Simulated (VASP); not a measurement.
# NaScSO (R3m) in VASP: single point with r2SCAN

Aim: the single point of NaScSO with r2SCAN.

Program: VASP 6.6.1. These are calculated values, not measurements. Logs are shortened: lines on timing, memory, paths and dates and some standing lists are left out, and cuts for length are marked.

## Step 1: The cell of the first run

Symmetry: R3m, No. 160, trigonal system. Conventional cell: a = 3.433 Å, b = 3.433 Å, c = 18.233 Å, α = 90.00°, β = 90.00°, γ = 120.00°. Within 3.4 Å of Na (site symmetry 3m) lie 3 O at 2.59 Å and 3 S at 2.72 Å and 3 Sc at 3.30 Å. Within 2.9 Å of Sc (site symmetry 3m) lie 3 O at 2.20 Å and 3 S at 2.53 Å. S (site symmetry 3m) has 3 Sc at 2.53 Å and 3 Na at 2.72 Å and 3 O at 3.22 Å within 3.3 Å. Within 2.9 Å of O (site symmetry 3m) lie 3 Sc at 2.20 Å and 3 Na at 2.59 Å.

## Step 2: Single point, r2SCAN

POSCAR reads:

```
NaScSO
1.0
    6.3925096440      0.0000000000      0.0000000000
    0.9216475080      3.3066368170      0.0000000000
    0.9216475080      1.5248745880      2.9340423530
Na Sc S O
1 1 1 1
Direct
    0.5244312449      0.4918562517      0.4918562517
    0.9579626542      0.0140124486      0.0140124486
    0.2180321731      0.2606559423      0.2606559423
    0.7995739278      0.7334753574      0.7334753574
```

INCAR.step1 reads:

```
SYSTEM = NaScSO
ALGO = Normal
EDIFF = 1E-4
ENCUT = 520
GGA = PE
ISMEAR = 0
LASPH = .TRUE.
LCHARG = .FALSE.
LREAL = .FALSE.
LWAVE = .TRUE.
NBANDS = 23
NELM = 80
PREC = Accurate
SIGMA = 0.01
```

INCAR.step2 reads:

```
SYSTEM = NaScSO
ALGO = Normal
EDIFF = 1E-7
ENCUT = 520
ISIF = 2
ISMEAR = 0
ISTART = 1
LASPH = .TRUE.
LCHARG = .FALSE.
LMIXTAU = .TRUE.
LREAL = .FALSE.
LWAVE = .FALSE.
METAGGA = R2SCAN
NBANDS = 23
NELM = 80
PREC = Accurate
SIGMA = 0.01
```

KPOINTS reads:

```
k-points
0
G
  8 8 8
  0 0 0
```

Potentials or basis: VASP PAW PBE potentials, release 64 (Na_pv, Sc_sv, S, O).

On the command line:

```sh
cat potpaw_PBE.64/Na_pv/POTCAR potpaw_PBE.64/Sc_sv/POTCAR potpaw_PBE.64/S/POTCAR potpaw_PBE.64/O/POTCAR > POTCAR
cp INCAR.step1 INCAR
mpirun -np 1 vasp_std > vasp.out
cp INCAR.step2 INCAR
mpirun -np 1 vasp_std > vasp.out
```

OUTCAR:

```text
SYSTEM = NaScSO
   EDIFF = 1E-7
   ENCUT = 520
   ISIF = 2
   ISMEAR = 0
   ISTART = 1
   LASPH = .TRUE.
   LREAL = .FALSE.
   METAGGA = R2SCAN
   NELM = 80
   PREC = Accurate

 ion  position               nearest neighbor table
   1  0.524  0.492  0.492-   3 2.72   3 2.72   3 2.72
   2  0.958  0.014  0.014-   4 2.20   4 2.20   4 2.20   3 2.53   3 2.53   3 2.53
   3  0.218  0.261  0.261-   2 2.53   2 2.53   2 2.53   1 2.72   1 2.72   1 2.72
   4  0.800  0.733  0.733-   2 2.20   2 2.20   2 2.20

  LATTYP: Found a trigonal (rhomboedric) cell.
 ALAT       =     6.3925096442
 COS(alpha) =     0.8558238377

  Lattice vectors:

 A1 = (   5.4708621360,  -3.3066368170,   0.0000000000)
 A2 = (   5.4708621360,  -1.5248745880,  -2.9340423530)
 A3 = (   6.3925096440,   0.0000000000,   0.0000000000)

Analysis of symmetry for initial positions (statically):
=====================================================================
 Subroutine PRICEL returns:
 Original cell was already a primitive cell.

 Routine SETGRP: Setting up the symmetry group for a
 trigonal (rhombohedral) supercell.

 Subroutine GETGRP returns: Found  6 space group operations
 (whereof  6 operations were pure point group operations)
 out of a pool of 12 trial point group operations.

The static configuration has the point symmetry C_3v.

Analysis of symmetry for dynamics (positions and initial velocities):
=====================================================================
 Subroutine PRICEL returns:
 Original cell was already a primitive cell.

 Routine SETGRP: Setting up the symmetry group for a
 trigonal (rhombohedral) supercell.

 Subroutine GETGRP returns: Found  6 space group operations
 (whereof  6 operations were pure point group operations)
 out of a pool of 12 trial point group operations.

The dynamic configuration has the point symmetry C_3v.

 Subroutine INISYM returns: Found  6 space group operations
 (whereof  6 operations are pure point group operations),
 and found     1 'primitive' translations

----------------------------------------------------------------------------------------

                                     Primitive cell

  volume of cell :      62.0189

  direct lattice vectors                    reciprocal lattice vectors
     6.392509644  0.000000000  0.000000000     0.156433084 -0.043602056 -0.026478314
     0.921647508  3.306636817  0.000000000     0.000000000  0.302422085 -0.157174197
     0.921647508  1.524874588  2.934042353     0.000000000  0.000000000  0.340826709

  length of vectors
     6.392509644  3.432678425  3.432678425     0.164540421  0.340826709  0.340826709

  position of ions in fractional coordinates (direct lattice)
     0.524431245  0.491856252  0.491856252
     0.957962654  0.014012449  0.014012449
     0.218032173  0.260655942  0.260655942
     0.799573928  0.733475357  0.733475357

  ion indices of the primitive-cell ions
   primitive index   ion index
                 1           1
                 2           2
                 3           3
                 4           4

----------------------------------------------------------------------------------------

 KPOINTS: k-points

Automatic generation of k-mesh.
 Grid dimensions read from file:
 generate k-points for:    8    8    8

 Generating k-lattice:

  Cartesian coordinates                     Fractional coordinates (reciprocal lattice)
     0.019554136 -0.005450257 -0.003309789     0.125000000  0.000000000  0.000000000
     0.000000000  0.037802761 -0.019646775     0.000000000  0.125000000  0.000000000
     0.000000000  0.000000000  0.042603339     0.000000000  0.000000000  0.125000000

  Length of vectors
     0.020567553  0.042603339  0.042603339

  Shift w.r.t. Gamma in fractional coordinates (k-lattice)
     0.000000000  0.000000000  0.000000000

 Subroutine IBZKPT returns following result:
 ===========================================

 Found     65 irreducible k-points:

 Following reciprocal coordinates:
            Coordinates               Weight
  0.000000  0.000000  0.000000      1.000000
  0.125000 -0.000000  0.000000      2.000000
  0.250000 -0.000000  0.000000      2.000000
  0.375000 -0.000000  0.000000      2.000000
  0.500000 -0.000000  0.000000      1.000000
  0.000000  0.125000  0.000000      6.000000
[... 16 lines left out ...]
  0.125000  0.375000  0.000000      6.000000
  0.250000  0.375000 -0.000000      6.000000
 [... further k-points ...]
   k-points           NKPTS =     65   k-points in BZ     NKDIM =     65   number of bands    NBANDS=     23
   number of dos      NEDOS =    301   number of ions     NIONS =      4
   total plane-waves  NPLWV =  37632
   dimension x,y,z NGX =    48 NGY =   28 NGZ =   28
   dimension x,y,z NGXF=    96 NGYF=   56 NGZF=   56
   ions per type =               1   1   1   1
   NGX,Y,Z   is equivalent  to a cutoff of  12.48, 13.56, 13.56 a.u.
   NGXF,Y,Z  is equivalent  to a cutoff of  24.97, 27.12, 27.12 a.u.
 SYSTEM =  NaScSO
   PREC   = accura    normal or accurate (medium, high low for compatibility)
   ISTART =      1    job   : 0-new  1-cont  2-samecut
   ICHARG =      0    charge: 1-file 2-atom 10-const
   ISPIN  =      1    spin polarized calculation?
   LNONCOLLINEAR =      F non collinear calculations
   LSORBIT =      F    spin-orbit coupling
   LASPH  =      T    aspherical Exc in radial PAW
   ENCUT  =  520.0 eV  38.22 Ry    6.18 a.u.  11.89  6.38  6.38*2*pi/ulx,y,z
   NELM   =     80;   NELMIN=  2; NELMDL=  0     # of ELM steps
   EDIFF  = 0.1E-06   stopping-criterion for ELM
   LREAL  =      F    real-space projection
   EDIFFG = 0.1E-05   stopping-criterion for IOM
   NSW    =      0    number of steps for IOM
   IBRION =     -1    ionic relax: 0-MD 1-quasi-New 2-CG
   NFREE  =      0    steps in history (QN), initial steepest desc. (CG)
   ISIF   =      2    stress and relaxation
   ISYM   =      2    0-nonsym 1-usesym 2-fastsym
   POTIM  = 0.5000    time-step for ionic-motion
   TEBEG  =    0.0;   TEEND  =   0.0 temperature during run
   PSTRESS=    0.0 pullay stress
   NELECT =      30.0000    total number of electrons
   NUPDOWN=      -1.0000    fix difference up-down
   EMIN   =  10.00;   EMAX   =-10.00  energy-range for DOS
   EFERMI =   0.00;   METHOD = LEGACY
   ISMEAR =     0;   SIGMA  =   0.01  broadening in eV -4-tet -1-fermi 0-gaus
   EFERMI_NEDOS =   21; number of points for ismear=-14 and -15
   IALGO  =     38    algorithm
   IMIX   =      4    mixing-type and parameters
     AMIX     =   0.40;   BMIX     =  1.00
     AMIX_MAG =   1.60;   BMIX_MAG =  1.00
  volume/ion in A,a.u.               =      15.50       104.63
  Fermi-wavevector in a.u.,A,eV,Ry     =   1.285111  2.428507 22.470146  1.651509
  Thomas-Fermi vector in A             =   2.417264
   LORBIT       =      0    0 simple, 1 ext, 2 COOP (PROOUT), +10 PAW based schemes
   METAGGA = R2SCAN    functional components
   LHFCALC =     F    Hartree Fock is set to
   AEXX    =    0.0000 exact exchange contribution
   IVDW    =     0    specifies the selected vdW correction
   LEPSILON=     F    determine dielectric tensor
   LRPA    =     F    only Hartree local field effects (RPA)
 non-spin polarized calculation
 Gauss-broadening in eV      SIGMA  =   0.01
  energy-cutoff  :      520.00
  volume of cell :       62.02
 maximum number of plane-waves:      1687
   NGX = 23   NGY = 13   NGZ = 13

 number of electron      30.0000008 magnetization

 Free energy of the ion-electron system (eV)
  ---------------------------------------------------
  ext. energy  EPLUGINS =         0.00000000
  ---------------------------------------------------
  free energy    TOTEN  =       -38.63488492 eV

  energy without entropy =      -38.63488492  energy(sigma->0) =      -38.63488492

 E-fermi :   3.8140     XC(G=0): -10.5631

 val. band max:        3.6357168831   @ k =   0.0000   0.0000   0.0000
 cond. band min:       5.8369872600   @ k =   0.5000   0.5000   0.0000
 fundamental gap:      2.2012703769
 Fermi energy:         3.8139829777

 k-point     1 :       0.0000    0.0000    0.0000
  band No.  band energies     occupation
      1     -47.4193      2.00000
      2     -25.1648      2.00000
      3     -24.9597      2.00000
      4     -24.9597      2.00000
      5     -20.4294      2.00000
      6     -20.3989      2.00000
[... 15 lines left out ...]
     22      11.6618      0.00000
     23      13.2969      0.00000

 k-point     2 :       0.1250   -0.0000    0.0000
  band No.  band energies     occupation
      1     -47.4193      2.00000
      2     -25.1647      2.00000
      3     -24.9597      2.00000
      4     -24.9597      2.00000
      5     -20.4298      2.00000
      6     -20.3989      2.00000
[... 15 lines left out ...]
     22      11.6540      0.00000
     23      12.9930      0.00000

 k-point     3 :       0.2500   -0.0000    0.0000
  band No.  band energies     occupation
      1     -47.4193      2.00000
      2     -25.1646      2.00000
      3     -24.9597      2.00000
      4     -24.9597      2.00000
      5     -20.4306      2.00000
      6     -20.3989      2.00000
[... 15 lines left out ...]
     22      11.5249      0.00000
     23      12.4328      0.00000

 k-point     4 :       0.3750   -0.0000    0.0000
  band No.  band energies     occupation
      1     -47.4193      2.00000
      2     -25.1645      2.00000
      3     -24.9597      2.00000
      4     -24.9597      2.00000
      5     -20.4315      2.00000
      6     -20.3989      2.00000
[... 15 lines left out ...]
     22      11.0298      0.00000
     23      12.1839      0.00000

 k-point     5 :       0.5000   -0.0000    0.0000
  band No.  band energies     occupation
      1     -47.4193      2.00000
      2     -25.1645      2.00000
      3     -24.9597      2.00000
      4     -24.9597      2.00000
      5     -20.4318      2.00000
      6     -20.3989      2.00000
[... 15 lines left out ...]
     22      10.6550      0.00000
     23      12.1540      0.00000

 k-point     6 :       0.0000    0.1250    0.0000
  band No.  band energies     occupation
      1     -47.4155      2.00000
      2     -25.1554      2.00000
      3     -25.0029      2.00000
      4     -24.9677      2.00000
      5     -20.4264      2.00000
      6     -20.4096      2.00000
[... 15 lines left out ...]
     22      12.3710      0.00000
     23      13.3460      0.00000

 k-point     7 :       0.1250    0.1250    0.0000
  band No.  band energies     occupation
      1     -47.4155      2.00000
      2     -25.1554      2.00000
      3     -25.0029      2.00000
      4     -24.9677      2.00000
      5     -20.4266      2.00000
      6     -20.4096      2.00000
[... 353 lines left out ...]
     22      11.7358      0.00000
     23      13.1983      0.00000

 k-point    21 :      -0.1250    0.2500   -0.0000
  band No.  band energies     occupation
      1     -47.4065      2.00000
      2     -25.1419      2.00000
      3     -25.0959      2.00000
      4     -24.9871      2.00000
      5     -20.4356      2.00000
      6     -20.4193      2.00000
[... 15 lines left out ...]
     22      11.9824      0.00000
     23      13.2462      0.00000

 k-point    22 :       0.0000    0.3750    0.0000
  band No.  band energies     occupation
      1     -47.3974      2.00000
      2     -25.2153      2.00000
      3     -25.0990      2.00000
      4     -25.0063      2.00000
      5     -20.4611      2.00000
      6     -20.4120      2.00000
[... 15 lines left out ...]
     22      11.2354      0.00000
     23      12.1522      0.00000

 k-point    23 :       0.1250    0.3750    0.0000
  band No.  band energies     occupation
      1     -47.3974      2.00000
      2     -25.2153      2.00000
      3     -25.0991      2.00000
      4     -25.0063      2.00000
      5     -20.4611      2.00000
      6     -20.4120      2.00000
[... 15 lines left out ...]
     22      11.2549      0.00000
     23      12.0865      0.00000

 k-point    24 :       0.2500    0.3750   -0.0000
  band No.  band energies     occupation
      1     -47.3974      2.00000
      2     -25.2154      2.00000
      3     -25.0991      2.00000
      4     -25.0063      2.00000
      5     -20.4609      2.00000
      6     -20.4119      2.00000
[... 15 lines left out ...]
     22      11.3099      0.00000
     23      12.0753      0.00000

 [... further k-points ...]

------------------------ aborting loop because EDIFF is reached ----------------------------------------

  FORCE on cell =-STRESS in cart. coord.  units (eV):
  Direction    XX          YY          ZZ          XY          YZ          ZX
  --------------------------------------------------------------------------------------
  -------------------------------------------------------------------------------------
  Total        0.0706901      0.1571857      0.1617846      0.0261394     -0.0044244      0.0158737
  in kB        1.8261849      4.0606857      4.1794923      0.6752759     -0.1142991      0.4100762
  external PRESSURE =       3.3554543 kB  Pullay stress =       0.0000000 kB

 VOLUME and BASIS-vectors are now :
 -----------------------------------------------------------------------------
  energy-cutoff  :      520.00
  volume of cell :       62.02
      direct lattice vectors                 reciprocal lattice vectors
     6.392509644  0.000000000  0.000000000     0.156433084 -0.043602056 -0.026478314
     0.921647508  3.306636817  0.000000000     0.000000000  0.302422085 -0.157174197
     0.921647508  1.524874588  2.934042353     0.000000000  0.000000000  0.340826709

 POSITION                                       TOTAL-FORCE (eV/Angst)
 -----------------------------------------------------------------------------------
      4.25907      2.37641      1.44313         0.004335     -0.001208     -0.000734
      6.14961      0.06770      0.04111         0.031942     -0.008903     -0.005407
      1.87424      1.25936      0.76478         0.059080     -0.016467     -0.010000
      6.46330      3.54379      2.15205        -0.095358      0.026579      0.016141
 -----------------------------------------------------------------------------------
    total drift:                                0.009805     -0.002855     -0.001734

  FREE ENERGIE OF THE ION-ELECTRON SYSTEM (eV)
  ---------------------------------------------------
  free  energy   TOTEN  =       -38.6348849189 eV

  energy  without entropy=      -38.6348849189  energy(sigma->0) =      -38.63488492
```

It took 2.6 min on 1 thread of Intel Xeon 6975P-C (Granite Rapids), shared host; peak memory 0.26 GiB.

Results:

* Free energy: -38.6349 eV
* Pressure: 0.3 GPa
* Largest force: 0.100 eV/Å
* Band gap on the k mesh: 2.20 eV, indirect (least direct gap 2.97 eV)

Forces on the atoms (eV/Å):
```
Na   0.004 -0.001 -0.001
Sc   0.032 -0.009 -0.005
S    0.059 -0.016 -0.010
O   -0.095  0.027  0.016
```

Caveat: the PAW data sets were made with another functional, which shifts forces and pressure a little.
